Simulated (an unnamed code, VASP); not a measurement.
# H2O: VASP beside the unnamed code

One calculation is typed for both programs; each brings its own data sets and cutoff. How far apart do they land?

Main program and level: unnamed code; plane waves, with VASP 6.6.1 beside it; single point at LDA.

## (1) The starting structure

The cell holds 3 atoms: 2 H and 1 O. Its edges and angles: a = 11.000 Å, b = 13.500 Å, c = 13.000 Å, α = 90.0°, β = 90.0°, γ = 90.0°. Vacuum lies along a, b and c.

## (2) the unnamed code: single point, LDA

The unnamed code runs on its default PAW (the set named soft_2) files.

With cell and atoms fixed, the geometry can't cause a difference; cores, projectors, grids and the points listed under the comparison can.

File input.yaml:

```yaml
crystal:
  lattice:
    - [11.0, 0.0, 0.0]
    - [0.0, 13.5, 0.0]
    - [0.0, 0.0, 13.0]
  atoms:
    - { symbol: H, position: [0.500000003, 0.556862963, 0.5229653217] }
    - { symbol: H, position: [0.5000000037, 0.4431370393, 0.5229653205] }
    - { symbol: O, position: [0.4999999933, 0.4999999977, 0.4770043278] }
hamiltonian:
  xc: lda
  pseudopotentials: { kind: paw }
kpoints:
  mp_grid: { grid: [1, 1, 1] }
scf:
  occupations: { method: gaussian, width: 0.01 }
  n_extra_bands: 4
output:
  forces: true
  eigenvalues: true
```

On the command line:

```
> dft run input.yaml --threads 8 --pin off --max-ram 18432MiB --backend cpu --events-out ev --progress --plain --runs-dir out
```

Numbers of over 12 decimals in the logs are rounded to 6 here.

Log:

```text
scf.n_extra_bands = 4 over 4 filled bands (N_el = 8.0): the run solves 8 bands
Engine: dft, aarch64-unknown-linux-gnu
Pseudopotentials: kind: paw
Pseudopotential: H, paw, valence charge 1, recommended cutoff 420 eV (normal), H.paw
Pseudopotential: O, paw, valence charge 6, recommended cutoff 420 eV (normal), O.paw
Functional definition: SPW92
  exchange = slater_x
  correlation = pw_c
Crystal: 3 atoms, lattice volume = 1930.500 Å³
Basis set: ecut = 420 eV, 37783 PW (Γ)
Bands: 8, of which v1, the nominal top of the filled ones, is band 4 counted from 1 (3 counted from 0)
Symmetry: 4 space group operations
Space group: Pmm2 (ITA 25), of the structure as read, at distance tolerance 1.2e-4 Å
k-points: 1
Non-local potential: H, projectors of the file, l = 0: 2, l = 1: 1
Non-local potential: O, projectors of the file, l = 0: 2, l = 1: 2, l = 2: 1
PAW form: soft (Blöchl's): semilocal exchange-correlation on the pseudo side does not see the compensation charge
PAW frozen core: O, regenerated for the run's functional, and the local potential with it (the file was generated under x = pbe(κ = 0.804, μ = 0.219515), c = pbe(β = 0.066725))
PAW one-centre angular grid: H, 110 points (default); XC on 64 Gauss nodes
PAW one-centre angular grid: O, 110 points (default); XC on 64 Gauss nodes
Initial density: superposition of atomic densities (neutral atoms: chi_scale 0, normalization atom), corrected by the library's trained network
Initial wavefunctions: pseudopotential atomic-orbital guess
Functional: x = slater, c = lda
SCF iter   1: F=—  HF=-586.155607 eV  |F-HF|=—  |Δ(HF+E_count)|=         —  Δρ=9.04e-4  dr2=1.01e-2  ethr=1.77e-3  ⟨swp⟩=9.0  Hψ=93  notcnv=0
preconditioner: auto → Resta (q_TF=auto, 1.093 Å⁻¹)  ε∞=1.0  [insulator: Δε(μ)=6.305 eV  Ē_g=9.909 eV  σ=0.010 eV  W_gap=1.00  n_scr=42 (ndim 8)  ℏωp=2.1 eV  f_vac=0.938  D(μ)=0.00/eV (n_scr^D=0)  ε∞_Penn≈1.0  vacuum switching on, ρ_ref=7.1e-3 e/Å³]
SCF iter   2: F=—  HF=-586.155068 eV  |F-HF|=—  |Δ(HF+E_count)|=   5.39e-4  Δρ=3.78e-4  dr2=1.58e-3  ethr=1.26e-4  ⟨swp⟩=2.0  Hψ=23  notcnv=0
SCF iter   3: F=—  HF=-586.155892 eV  |F-HF|=—  |Δ(HF+E_count)|=   8.25e-4  Δρ=1.85e-4  dr2=4.00e-4  ethr=1.98e-5  ⟨swp⟩=6.0  Hψ=25  notcnv=0
SCF iter   4: F=—  HF=-586.156118 eV  |F-HF|=—  |Δ(HF+E_count)|=   2.25e-4  Δρ=2.95e-5  dr2=1.05e-5  ethr=4.99e-6  ⟨swp⟩=6.0  Hψ=22  notcnv=0
SCF iter   5: F=—  HF=-586.156197 eV  |F-HF|=—  |Δ(HF+E_count)|=   7.91e-5  Δρ=4.80e-6  dr2=2.13e-7  ethr=1.31e-7  ⟨swp⟩=5.0  Hψ=21  notcnv=0
SCF iter   6: F=-586.156200 eV  HF=-586.156200 eV  |F-HF|=2.73e-9  |Δ(HF+E_count)|=   3.66e-6  Δρ=8.02e-7  dr2=5.16e-9  ethr=1.25e-9  ⟨swp⟩=13.0  Hψ=66  notcnv=0
SCF 1 converged in 6 iterations: F = -586.156200 eV  dr2 = 5.16e-9
  greatest PAW one-centre occupation: 0.864 electrons in one spin orbital (limit 2), on the O atom at site 2 (counted from 0), in its partial waves of l = 0
SCF converged after 6 iterations
Free energy (F): -586.156200 eV
Harris-Foulkes:  -586.156200 eV  (|F-HF|=2.73e-9)
Internal energy: -586.156200 eV  (E = F + TS)
E sigma→0 (E₀):  -586.156200 eV
Fermi energy:    -4.110011 eV
--- Per-component energies (eV) ---
  E_band       = -109.347054
  E_kinetic    = 200.530828
  E_local      = -1162.925308  (includes V_loc(G=0)·N_el)
  E_nonlocal   = 53.606939
  E_hartree    = 475.860843
  E_xc         = -88.026626
  E_vxc        = -113.518462  (∫ρ·V_xc dr)
  E_paw        = -148.724224  (= ΣΔE_a)
  E_vpaw       = -38.764175  (= ΣTr[D̂ρ^β])
  E_aug_tail   = 0.000107  (compensation charges beyond the density's cutoff)
  E_ewald      = 83.424319
  E_core_change = 0.096921  (= ΣΔE_core)
  E_smearing   = -0.000000  (= −TS)
  E_closure    = -0.000000  (closes the sum)
  Σ components = -586.156200   (vs F -586.156200, Δ=0.00e0)
--- Forces (eV/Å), atoms counted from 1 ---
  atom   1  H      0.00000000    -0.06734580    -0.10139852
  atom   2  H      0.00000000     0.06734580    -0.10139852
  atom   3  O      0.00000000     0.00000000     0.20246227
  max |Σ_I F_I| component: 3.35e-4 eV/Å
--- Band table (eV) ---
  k-point 0: bands = ["-25.0149", "-13.0431", "-9.3240", "-7.2915", "-0.9285", "0.2252", "0.4635", "0.7450"]
```

Run time: 1.3 s. Hardware: 8 threads of Arm Neoverse N1, shared host; peak memory 0.71 GiB.

## (3) VASP: single point, LDA

The same cell, functional (in two slightly different forms), mesh and smearing now go to VASP, with its own data sets and cutoff.

Lines of VASP's logs that name or quote its potential files are left out.

File INCAR:

```
SYSTEM = H2O
PREC = Normal
ENCUT = 400
EDIFF = 1E-05
NELM = 120
ISMEAR = 0
SIGMA = 0.01
LREAL = Auto
ALGO = Fast
GGA = CA
NBANDS = 10
LORBIT = 11
LWAVE = .FALSE.
LCHARG = .FALSE.
NCORE = 8
ISYM = 0
```

File POSCAR:

```
H2O
1.0
   11.0000000000      0.0000000000      0.0000000000
    0.0000000000     13.5000000000      0.0000000000
    0.0000000000      0.0000000000     13.0000000000
H O
2 1
Direct
    0.5000000030      0.5568629630      0.5229653217
    0.5000000037      0.4431370393      0.5229653205
    0.4999999933      0.4999999977      0.4770043278
```

File KPOINTS:

```
Automatic mesh
0
Gamma
1 1 1
0 0 0
```

The projector-augmented-wave data sets are H and O (PBE family, release 64).

On the command line:

```
> mpirun -np 8 vasp_gam
```

Log:

```text
[banner, memory and clock lines left out]
running    8 mpi-ranks, on    1 nodes
 distrk:  each k-point on    8 cores,    1 groups
 distr:  one band on    8 cores,    1 groups

 POSCAR found type information on POSCAR H O
 POSCAR found :  2 types and       3 ions
|                                                                             |
|           W    W    AA    RRRRR   N    N  II  N    N   GGGG   !!!           |
|           W    W   A  A   R    R  NN   N  II  NN   N  G    G  !!!           |
|           W    W  A    A  R    R  N N  N  II  N N  N  G       !!!           |
|           W WW W  AAAAAA  RRRRR   N  N N  II  N  N N  G  GGG   !            |
|           WW  WW  A    A  R   R   N   NN  II  N   NN  G    G                |
|           W    W  A    A  R    R  N    N  II  N    N   GGGG   !!!           |
|                                                                             |
|     For optimal performance we recommend to set                             |
|       NCORE = 2 up to number-of-cores-per-socket                            |
|     NCORE specifies how many cores store one orbital (NPAR=cpu/NCORE).      |
|     This setting can greatly improve the performance of VASP for DFT.       |
|     The default, NCORE=1 might be grossly inefficient on modern             |
|     multi-core architectures or massively parallel machines. Do your        |
|     Unfortunately you need to use the default for GW and RPA                |
|     calculations (for HF NCORE is supported but not extensively tested      |
|     yet).                                                                   |
|                                                                             |

|                                                                             |
|               ----> ADVICE to this user running VASP <----                  |
|                                                                             |
|     You have a (more or less) 'small supercell' and for smaller cells       |
|     it is recommended to use the reciprocal-space projection scheme!        |
|     The real-space optimization is not efficient for small cells and it     |
|     is also less accurate ...                                               |
|     Therefore, set LREAL=.FALSE. in the INCAR file.                         |
|                                                                             |

|                                                                             |
|               ----> ADVICE to this user running VASP <----                  |
|                                                                             |
|     You enforced a specific xc type in the INCAR file but a different       |
|     [... a line on the potential file left out ...]
|     I HOPE YOU KNOW WHAT YOU ARE DOING!                                     |
|                                                                             |

 LDA part: xc-table for (Slater(with rela. corr.)+CA(PZ))
 , standard interpolation
 POSCAR, INCAR and KPOINTS ok, starting setup
 FFT: planning ... GRIDC
 FFT: planning ... GRID_SOFT
 FFT: planning ... GRID
 WAVECAR not read
 entering main loop
       N       E                     dE             d eps       ncg     rms          rms(c)
DAV:   1     0.794563650698E+02    0.79456E+02   -0.15534E+03    28   0.301E+02
DAV:   2     0.153872519341E+02   -0.64069E+02   -0.63940E+02    36   0.506E+01
DAV:   3    -0.136180160573E+02   -0.29005E+02   -0.28956E+02    30   0.602E+01
DAV:   4    -0.164877133544E+02   -0.28697E+01   -0.28691E+01    24   0.199E+01
DAV:   5    -0.165198013864E+02   -0.32088E-01   -0.32087E-01    38   0.263E+00    0.776E+00
RMM:   6    -0.145873655386E+02    0.19324E+01   -0.60937E+00    30   0.151E+01    0.294E+00
RMM:   7    -0.145022843694E+02    0.85081E-01   -0.80047E-01    30   0.463E+00    0.199E+00
RMM:   8    -0.144400372951E+02    0.62247E-01   -0.13882E-01    30   0.257E+00    0.191E-01
RMM:   9    -0.144458220826E+02   -0.57848E-02   -0.46266E-02    29   0.940E-01    0.185E-01
RMM:  10    -0.144567235091E+02   -0.10901E-01   -0.64947E-03    29   0.487E-01    0.998E-02
RMM:  11    -0.144604917204E+02   -0.37682E-02   -0.32455E-03    32   0.322E-01    0.113E-01
RMM:  12    -0.144690165419E+02   -0.85248E-02   -0.29970E-02    32   0.902E-01    0.299E-01
RMM:  13    -0.144675232932E+02    0.14932E-02   -0.48760E-03    31   0.450E-01    0.146E-01
RMM:  14    -0.144683597143E+02   -0.83642E-03   -0.73413E-03    30   0.525E-01    0.577E-02
RMM:  15    -0.144695827447E+02   -0.12230E-02   -0.16400E-03    32   0.237E-01    0.104E-01
RMM:  16    -0.144695047737E+02    0.77971E-04   -0.16583E-04    30   0.865E-02    0.700E-02
RMM:  17    -0.144696429361E+02   -0.13816E-03   -0.11387E-03    32   0.210E-01    0.178E-02
RMM:  18    -0.144696830097E+02   -0.40074E-04   -0.63208E-05    30   0.528E-02    0.113E-02
RMM:  19    -0.144697331767E+02   -0.50167E-04   -0.68078E-06    28   0.156E-02    0.605E-03
RMM:  20    -0.144697540873E+02   -0.20911E-04   -0.32149E-06    28   0.102E-02    0.872E-03
RMM:  21    -0.144697634334E+02   -0.93461E-05   -0.13773E-05    28   0.232E-02
   1 F= -.14469763E+02 E0= -.14469763E+02  d E =-.241149E-23
```

Parts of OUTCAR (step 3):

```text
ion  position               nearest neighbor table
   1  0.500  0.557  0.523-   3 0.97
   2  0.500  0.443  0.523-   3 0.97
   3  0.500  0.500  0.477-   2 0.97   1 0.97

 Found      1 irreducible k-points:

   k-points           NKPTS =      1   k-points in BZ     NKDIM =      1   number of bands    NBANDS=     10

   dimension x,y,z NGX =    54 NGY =   70 NGZ =   64
   dimension x,y,z NGXF=   108 NGYF=  140 NGZF=  128

   ENCUT  =  400.0 eV  29.40 Ry    5.42 a.u.  17.94 22.02 21.20*2*pi/ulx,y,z

   NELECT =       8.0000    total number of electrons

 k-points in reciprocal lattice and weights: Automatic mesh
   0.00000000  0.00000000  0.00000000       1.000

 average (electrostatic) potential at core
       1 -43.7302       2 -43.7302       3 -80.2367

 E-fermi :  -7.2458

 k-point     1 :       0.0000    0.0000    0.0000
  band No.  band energies     occupation
      1     -25.0759      2.00000
      2     -13.0899      2.00000
      3      -9.2992      2.00000
      4      -7.3159      2.00000
      5      -0.9601      0.00000
      6       0.1741      0.00000
      7       0.4259      0.00000
      8       0.7184      0.00000
      9       0.7891      0.00000
    ...

  Total       -0.9525634     -0.5457228     -0.8564679      0.0000015     -0.0000018     -0.0000031
  in kB       -0.7905597     -0.4529110     -0.7108073      0.0000013     -0.0000015     -0.0000026
  external PRESSURE =      -0.6514260 kB  Pullay stress =       0.0000000 kB

  energy-cutoff  :      400.00
  volume of cell :     1930.50
      direct lattice vectors                 reciprocal lattice vectors
    11.000000000  0.000000000  0.000000000     0.090909091  0.000000000  0.000000000
     0.000000000 13.500000000  0.000000000     0.000000000  0.074074074  0.000000000
     0.000000000  0.000000000 13.000000000     0.000000000  0.000000000  0.076923077

 POSITION                                       TOTAL-FORCE (eV/Angst)
 -----------------------------------------------------------------------------------
      5.50000      7.51765      6.79855        -0.000003      0.145673     -0.003155
      5.50000      5.98235      6.79855        -0.000003     -0.145677     -0.003153
      5.50000      6.75000      6.20106         0.000006      0.000004      0.006308
 -----------------------------------------------------------------------------------
    total drift:                                0.000007      0.000000      0.012237

  FREE ENERGIE OF THE ION-ELECTRON SYSTEM (eV)
  ---------------------------------------------------
  free  energy   TOTEN  =       -14.4697634334 eV

  energy  without entropy=      -14.4697634334  energy(sigma->0) =      -14.46976343

 total charge
# of ion       s       p       d       tot
------------------------------------------
    1        0.616   0.114   0.000   0.730
    2        0.616   0.114   0.000   0.730
    3        1.580   3.615   0.000   5.196
--------------------------------------------------
tot          2.813   3.843   0.000   6.656
```

The PAW data sets were made with PBE, though LDA sets exist; this is a small mismatch.

## (4) Differences

Known differences besides the potentials themselves: the two LDA forms differ slightly; the cutoff is 420 eV in the unnamed code and 400 eV in VASP (PREC = Normal, projectors in real space); the unnamed code makes its cores anew for this functional, VASP keeps those of its PBE data sets; VASP's log shows a relativistic correction to its local exchange, the unnamed code's none. Total energies have different zeros and are not compared.

Compared:

```tsv
quantity	unnamed code	VASP	difference
gap on the k mesh (eV)	6.363	6.356	+0.007
```

Forces (eV/Å; atoms numbered as in POSCAR):

```tsv
atom	unnamed code x, y, z	VASP x, y, z
H1	0.000, -0.067, -0.101	0.000, 0.146, -0.003
H2	0.000, 0.067, -0.101	0.000, -0.146, -0.003
O3	0.000, 0.000, 0.202	0.000, 0.000, 0.006
```

The forces differ by 128 meV/Å r.m.s., which is 186.9 % of the r.m.s. force of 0.07 eV/Å (both taken over all components).

## (5) What the set-up changes

Further runs change the set-up of one program: the unnamed code's method, potentials or start, or VASP's data sets, cutoff or form of LDA. The table gives the unnamed code less VASP for each quantity, since a change that brings one quantity closer may part another.

```tsv
run	r.m.s. force difference (meV/Å)	gap on the k mesh (eV)
as above	128	0.0072
cores kept as stored	125	0.0077
The unnamed code's larger PAW set (cutoff 1000 eV)	121	0.011
norm-conserving potentials (cutoff 1143 eV)	219	-0.0038
```

Wall times of the further runs, in the table's order: the unnamed code 1.3 s, the unnamed code 6.5 s and the unnamed code 7.1 s, on 8 threads of Arm Neoverse N1, shared host.

## (6) Outcome

| Property | Result |
| --- | --- |
| r.m.s. force difference (single point, LDA) | 128 meV/Å |

The r.m.s. force difference is 128 meV/Å (single point, LDA), beyond the 12 meV/Å picked in this series as the mark of a large difference. Single point, LDA, the unnamed code's larger PAW set (cutoff 1000 eV): the difference in gap on the k mesh goes from 0.0072 to 0.011 eV. Single point, LDA, norm-conserving potentials (cutoff 1143 eV): r.m.s. force difference goes from 128 to 219 meV/Å; the difference in gap on the k mesh goes from 0.0072 to -0.0038 eV. Such differences can come from data sets, numerical settings and the points named under the comparisons, not from the functional's error against experiment.

[Lines on the potential files, build, host, timing and source positions are cut from VASP's logs without a mark.]

[Logs are printed without paths, hosts, clocks, repeated set-up lines and the standing remarks that a program may print on its own settings, such as how far it seeks lower states.]

[Hosts, paths, dates, database ids (printed as entryN), source tags and the programs' standing remarks are cut or masked in the printed files.]

[VASP's PBE data sets in a run with another functional are called a small mismatch above; for pressures it isn't always small: they can move by 1 GPa and more.]
